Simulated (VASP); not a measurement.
# Ba3CaTa2O9 (P1) in VASP: single point with PBEsol

Aim: the single point of Ba3CaTa2O9 with PBEsol.

Everything below comes from runs of VASP 6.6.1. Logs are shortened: lines on timing, memory, paths and dates and some standing lists are left out, and cuts for length are marked.

### Step 1. Starting point

The typed cell holds 15 atoms: a = 5.758 Å, b = 5.763 Å, c = 7.205 Å, α = 90.08°, β = 90.33°, γ = 59.96°.

The cell was built by a generator and needn't be a form met in nature.

### Step 2. Single point, PBEsol

File INCAR:

```
SYSTEM = Ba3CaTa2O9
ALGO     = Fast           ! electronic algorithm
EDIFF    = 1E-6           ! SCF threshold, eV
ENCUT    = 520            ! plane-wave cutoff, eV
GGA      = PS             ! functional
ISIF     = 2              ! what is computed and relaxed
ISMEAR   = -1             ! smearing method
LASPH    = .TRUE.         ! aspherical terms in the spheres
LCHARG   = .FALSE.        ! write CHGCAR
LREAL    = Auto         
LWAVE    = .FALSE.        ! write WAVECAR
NBANDS   = 71             ! bands
NELM     = 100            ! most SCF steps
PREC     = Accurate       ! precision mode
SIGMA    = 0.1            ! smearing width, eV
```

File KPOINTS:

```
Automatic mesh
0
Gamma
  4 4 3
  0.5 0.5 0
```

File POSCAR:

```
Ba3CaTa2O9
1.0
    2.8759451800      4.9884428900     -0.0166255000
   -2.8805834200      4.9911209300     -0.0042138800
   -0.0155824400     -0.0151055300      7.2053497000
Ta O Ca Ba
2 9 1 3
Direct
    0.3596420000      0.3337400000      0.1604470000
    0.6693130000      0.6818350000      0.8385360000
    0.1168730000      0.7019620000      0.3275870000
    0.1393710000      0.1930780000      0.3118780000
    0.6629130000      0.1524650000      0.3160910000
    0.8641460000      0.3477870000      0.6694370000
    0.3291970000      0.8628570000      0.6622820000
    0.8628060000      0.8197160000      0.6869670000
    0.4902380000      0.5274300000      0.0264050000
    0.0026230000      0.5213060000      0.0054610000
    0.5165230000      0.0068110000      0.0028530000
    0.0161890000      0.0035210000      0.5144780000
    0.9761910000      0.0052360000      0.9837330000
    0.3782660000      0.3096360000      0.6615520000
    0.6709930000      0.6562210000      0.3280320000
```

Potentials or basis: VASP PAW PBE potentials, release 64 (Ta_pv, O, Ca_sv, Ba_sv).

Command:

```console
cat potpaw_PBE.64/Ta_pv/POTCAR potpaw_PBE.64/O/POTCAR potpaw_PBE.64/Ca_sv/POTCAR potpaw_PBE.64/Ba_sv/POTCAR > POTCAR
mpirun -np 1 vasp_std > vasp.out
```

OUTCAR:

```text
SYSTEM = Ba3CaTa2O9
   EDIFF = 1E-6
   ENCUT = 520
   GGA = PS
   ISIF = 2
   ISMEAR = -1
   LASPH = .TRUE.
   LREAL = Auto
   NELM = 100
   PREC = Accurate

 ion  position               nearest neighbor table
   1  0.360  0.334  0.160-   5 1.88   9 1.90  11 1.99  10 2.10   4 2.12   3 2.22  13 3.34  15 3.38
                            15 3.59  13 3.59  14 3.60  14 3.61  15 3.65  13 3.77
   2  0.669  0.682  0.839-   8 1.99  11 2.01  10 2.05   6 2.07   7 2.11   9 2.15  13 3.31  14 3.38
                            15 3.53  13 3.54  14 3.55  13 3.62  15 3.68  14 3.77
   3  0.117  0.702  0.328-  12 2.04   1 2.22  15 2.71  13 2.90  15 3.07  14 3.12
   4  0.139  0.193  0.312-   1 2.12  12 2.15  15 2.68  13 2.94  15 3.08  14 3.09
   5  0.663  0.152  0.316-   1 1.88  12 2.27  15 2.84  13 2.87  14 2.87  15 2.93
   6  0.864  0.348  0.669-  12 2.05   2 2.07  13 2.86  14 2.86  15 2.91  14 2.91
   7  0.329  0.863  0.662-  12 1.89   2 2.11  14 2.73  13 2.92  15 2.97  14 3.06
   8  0.863  0.820  0.687-   2 1.99  12 2.10  13 2.61  14 2.81  14 2.96  15 3.13
   9  0.490  0.527  0.026-   1 1.90   2 2.15  15 2.66  13 2.88  13 2.92  14 3.11
  10  0.003  0.521  0.005-   2 2.05   1 2.10  13 2.72  15 2.87  13 3.06  14 3.12
  11  0.517  0.007  0.003-   1 1.99   2 2.01  13 2.65  14 2.89  15 2.92  13 3.12
  12  0.016  0.004  0.514-   7 1.89   3 2.04   6 2.05   8 2.10   4 2.15   5 2.27  14 3.36  13 3.39
                            14 3.50  15 3.52  15 3.54  14 3.62  15 3.70  13 3.83
  13  0.976  0.005  0.984-   8 2.61  11 2.65  10 2.72   6 2.86   5 2.87   9 2.88   3 2.90   7 2.92
                             9 2.92   4 2.94  10 3.06  11 3.12   2 3.31   1 3.34  12 3.39   2 3.54
  14  0.378  0.310  0.662-   7 2.73   8 2.81   6 2.86   5 2.87  11 2.89   6 2.91   8 2.96   7 3.06
                             4 3.09   9 3.11  10 3.12   3 3.12  12 3.36   2 3.38  12 3.50   2 3.55
  15  0.671  0.656  0.328-   9 2.66   4 2.68   3 2.71   5 2.84  10 2.87   6 2.91  11 2.92   5 2.93
                             7 2.97   3 3.07   4 3.08   8 3.13   1 3.38  12 3.52   2 3.53  12 3.54

  LATTYP: Found a triclinic cell.
 ALAT       =     5.7581159725
 B/A-ratio  =     0.9997267562
 C/A-ratio  =     1.2513437412
 COS(alpha) =     0.0043177101
 COS(beta)  =     0.0057836387
 COS(gamma) =     0.4990613834

  Lattice vectors:

 A1 = (   2.8759451800,   4.9884428900,  -0.0166255000)
 A2 = (   5.7565286000,  -0.0026780400,  -0.0124116200)
 A3 = (   0.0155824400,   0.0151055300,  -7.2053497000)

Analysis of symmetry for initial positions (statically):
=====================================================================
 Subroutine PRICEL returns:
 Original cell was already a primitive cell.

 Routine SETGRP: Setting up the symmetry group for a
 triclinic supercell.

 Subroutine GETGRP returns: Found  1 space group operations
 (whereof  1 operations were pure point group operations)
 out of a pool of  2 trial point group operations.

The static configuration has the point symmetry C_1 .

Analysis of symmetry for dynamics (positions and initial velocities):
=====================================================================
 Subroutine PRICEL returns:
 Original cell was already a primitive cell.

 Routine SETGRP: Setting up the symmetry group for a
 triclinic supercell.

 Subroutine GETGRP returns: Found  1 space group operations
 (whereof  1 operations were pure point group operations)
 out of a pool of  2 trial point group operations.

The dynamic configuration has the point symmetry C_1 .

 Subroutine INISYM returns: Found  1 space group operations
 (whereof  1 operations are pure point group operations),
 and found     1 'primitive' translations

----------------------------------------------------------------------------------------

                                     Primitive cell

  volume of cell :     206.9633

  direct lattice vectors                    reciprocal lattice vectors
     2.875945180  4.988442890 -0.016625500     0.173763724  0.100286765  0.000586030
    -2.880583420  4.991120930 -0.004213880    -0.173669583  0.100123717 -0.000165679
    -0.015582440 -0.015105530  7.205349700     0.000299373  0.000289955  0.138787024

  length of vectors
     5.758115972  5.762730840  7.205382383     0.200628040  0.200464237  0.138787650

[... 49 lines left out ...]

  Length of vectors
     0.050157010  0.050116059  0.046262550

  Shift w.r.t. Gamma in fractional coordinates (k-lattice)
     0.500000000  0.500000000  0.000000000

 Subroutine IBZKPT returns following result:
 ===========================================

 Found     24 irreducible k-points:

 Following reciprocal coordinates:
            Coordinates               Weight
  0.125000  0.125000 -0.000000      2.000000
  0.375000  0.125000 -0.000000      2.000000
 -0.375000  0.125000  0.000000      2.000000
 -0.125000  0.125000  0.000000      2.000000
  0.125000  0.375000  0.000000      2.000000
  0.375000  0.375000  0.000000      2.000000
[... 16 lines left out ...]
 -0.375000 -0.125000  0.333333      2.000000
 -0.125000 -0.125000  0.333333      2.000000
   k-points           NKPTS =     24   k-points in BZ     NKDIM =     24   number of bands    NBANDS=     71
   number of dos      NEDOS =    301   number of ions     NIONS =     15
   total plane-waves  NPLWV = 124416
   dimension x,y,z NGX =    48 NGY =   48 NGZ =   54
   dimension x,y,z NGXF=    96 NGYF=   96 NGZF=  108
   ions per type =               2   9   1   3
   NGX,Y,Z   is equivalent  to a cutoff of  13.86, 13.85, 12.46 a.u.
   NGXF,Y,Z  is equivalent  to a cutoff of  27.72, 27.69, 24.92 a.u.
 SYSTEM =  Ba3CaTa2O9
   PREC   = accura    normal or accurate (medium, high low for compatibility)
   ISTART =      0    job   : 0-new  1-cont  2-samecut
   ICHARG =      2    charge: 1-file 2-atom 10-const
   ISPIN  =      1    spin polarized calculation?
   LNONCOLLINEAR =      F non collinear calculations
   LSORBIT =      F    spin-orbit coupling
   LASPH  =      T    aspherical Exc in radial PAW
   ENCUT  =  520.0 eV  38.22 Ry    6.18 a.u.  10.71 10.71 13.40*2*pi/ulx,y,z
   NELM   =    100;   NELMIN=  2; NELMDL= -5     # of ELM steps
   EDIFF  = 0.1E-05   stopping-criterion for ELM
   LREAL  =      T    real-space projection
   EDIFFG = 0.1E-04   stopping-criterion for IOM
   NSW    =      0    number of steps for IOM
   IBRION =     -1    ionic relax: 0-MD 1-quasi-New 2-CG
   NFREE  =      0    steps in history (QN), initial steepest desc. (CG)
   ISIF   =      2    stress and relaxation
   ISYM   =      2    0-nonsym 1-usesym 2-fastsym
   POTIM  = 0.5000    time-step for ionic-motion
   TEBEG  =    0.0;   TEEND  =   0.0 temperature during run
   PSTRESS=    0.0 pullay stress
   NELECT =     116.0000    total number of electrons
   NUPDOWN=      -1.0000    fix difference up-down
   EMIN   =  10.00;   EMAX   =-10.00  energy-range for DOS
   EFERMI =   0.00;   METHOD = LEGACY
   ISMEAR =    -1;   SIGMA  =   0.10  broadening in eV -4-tet -1-fermi 0-gaus
   EFERMI_NEDOS =   21; number of points for ismear=-14 and -15
   IALGO  =     68    algorithm
   IMIX   =      4    mixing-type and parameters
     AMIX     =   0.40;   BMIX     =  1.00
     AMIX_MAG =   1.60;   BMIX_MAG =  1.00
  volume/ion in A,a.u.               =      13.80        93.11
  Fermi-wavevector in a.u.,A,eV,Ry     =   1.349780  2.550715 24.788546  1.821907
  Thomas-Fermi vector in A             =   2.477339
   LORBIT       =      0    0 simple, 1 ext, 2 COOP (PROOUT), +10 PAW based schemes
   GGA     = PS    functional components
   LHFCALC =     F    Hartree Fock is set to
   AEXX    =    0.0000 exact exchange contribution
   IVDW    =     0    specifies the selected vdW correction
   LEPSILON=     F    determine dielectric tensor
   LRPA    =     F    only Hartree local field effects (RPA)
 non-spin polarized calculation
 RMM-DIIS sequential band-by-band and
  energy-cutoff  :      520.00
  volume of cell :      206.96
 maximum number of plane-waves:      5587
 NGX is ok and might be reduce to    48
   NGX = 21   NGY = 21   NGZ = 27

 number of electron     116.0000016 magnetization

 Free energy of the ion-electron system (eV)
  ---------------------------------------------------
  ext. energy  EPLUGINS =         0.00000000
  ---------------------------------------------------
  free energy    TOTEN  =      -122.37737192 eV

  energy without entropy =     -122.37711265  energy(sigma->0) =     -122.37724229

 E-fermi :   4.2740     XC(G=0): -11.2844

 val. band max:        3.4137397267   @ k =  -0.1250  -0.1250   0.3333
 cond. band min:       5.0355690565   @ k =   0.1250   0.1250  -0.0000
 fundamental gap:      1.6218293298
 Fermi energy:         4.2739800335

 k-point     1 :       0.1250    0.1250   -0.0000
  band No.  band energies     occupation
      1     -32.2357      2.00000
      2     -32.0030      2.00000
      3     -31.9166      2.00000
      4     -31.8616      2.00000
      5     -31.4367      2.00000
      6     -31.4213      2.00000
[... 1741 lines left out ...]
     69       9.0618      0.00000
     70       9.3800      0.00000
 [bands above 70 left out]

------------------------ aborting loop because EDIFF is reached ----------------------------------------

  FORCE on cell =-STRESS in cart. coord.  units (eV):
  Direction    XX          YY          ZZ          XY          YZ          ZX
  --------------------------------------------------------------------------------------
  -------------------------------------------------------------------------------------
  Total        6.7713046     13.5335619      8.7531261     -2.7935160      4.4439435      3.3455408
  in kB       52.4191121    104.7681862     67.7611076    -21.6256151     34.4021704     25.8990389
  external PRESSURE =      74.9828020 kB  Pullay stress =       0.0000000 kB

 VOLUME and BASIS-vectors are now :
 -----------------------------------------------------------------------------
  energy-cutoff  :      520.00
  volume of cell :      206.96
      direct lattice vectors                 reciprocal lattice vectors
     2.875945180  4.988442890 -0.016625500     0.173763724  0.100286765  0.000586030
    -2.880583420  4.991120930 -0.004213880    -0.173669583  0.100123717 -0.000165679
    -0.015582440 -0.015105530  7.205349700     0.000299373  0.000289955  0.138787024

 POSITION                                       TOTAL-FORCE (eV/Angst)
 -----------------------------------------------------------------------------------
      0.07044      3.45737      1.14869        -3.332090     -4.092044      5.259120
     -0.05224      6.72928      6.02794         2.218656      0.630462     -3.771955
     -1.69104      4.08164      2.35548         4.621237     -1.408312     -2.846260
     -0.16021      1.65421      2.24406         0.685426      3.142210     -2.077577
      1.46239      4.06310      2.26588        -2.012727     -0.336315     -0.373306
      1.47298      6.03648      4.80770        -4.132077      0.811948      3.312967
     -1.54910      5.93880      4.76286         6.203753      3.402052      5.117527
      0.10942      8.38498      4.93204        -1.142883     -3.301047      2.342151
     -0.10982      5.07759      0.17988         0.185425      1.821116     -2.507233
     -1.49421      2.61490      0.03711        -0.499931     -0.972811     -1.183756
      1.46583      2.61060      0.01194        -0.247942     -0.494900     -0.995176
      0.02840      0.09056      3.70671        -2.276510     -1.458237     -3.666257
      2.77706      4.88095      7.07189         1.054721      1.708210      1.450304
      0.18563      3.42240      4.75912        -1.528006     -0.473972     -1.167033
      0.03433      6.61753      2.34966         0.202949      1.021639      1.106485
 -----------------------------------------------------------------------------------
    total drift:                                0.005404     -0.008292     -0.001430

  FREE ENERGIE OF THE ION-ELECTRON SYSTEM (eV)
  ---------------------------------------------------
  free  energy   TOTEN  =      -122.3773719209 eV

  energy  without entropy=     -122.3771126527  energy(sigma->0) =     -122.37724229
```

It took 22 min on 1 thread of Intel Xeon Platinum 8488C (Sapphire Rapids), shared host; peak memory 0.5 GiB.

What came out:

```
Free energy            : -122.3774 eV
Pressure               : 7.5 GPa
Largest force          : 8.732 eV/Å
Band gap on the k mesh : 1.62 eV, indirect (least direct gap 1.64 eV)
```

Forces on the atoms (eV/Å):
```
Ta  -3.332 -4.092  5.259
Ta   2.219  0.630 -3.772
O    4.621 -1.408 -2.846
O    0.685  3.142 -2.078
O   -2.013 -0.336 -0.373
O   -4.132  0.812  3.313
O    6.204  3.402  5.118
O   -1.143 -3.301  2.342
O    0.185  1.821 -2.507
O   -0.500 -0.973 -1.184
O   -0.248 -0.495 -0.995
Ca  -2.277 -1.458 -3.666
Ba   1.055  1.708  1.450
Ba  -1.528 -0.474 -1.167
Ba   0.203  1.022  1.106
```

Levels at points of the mesh, in eV from the valence-band top:
| k point | band 54 | band 55 | band 56 | band 57 | band 58 | band 59 | band 60 | band 61 | band 62 | band 63 |
| --- | --- | --- | --- | --- | --- | --- | --- | --- | --- | --- |
| (0.12, 0.12, 0.00) | -1.05 | -0.73 | -0.59 | -0.37 | -0.02 | 1.62 | 1.73 | 2.03 | 3.59 | 3.80 |

Caveat: the PAW data sets were made with another functional, which shifts forces and pressure a little; spin-orbit coupling is left out, which moves the levels of the heavy elements. A k mesh can miss the band edges.
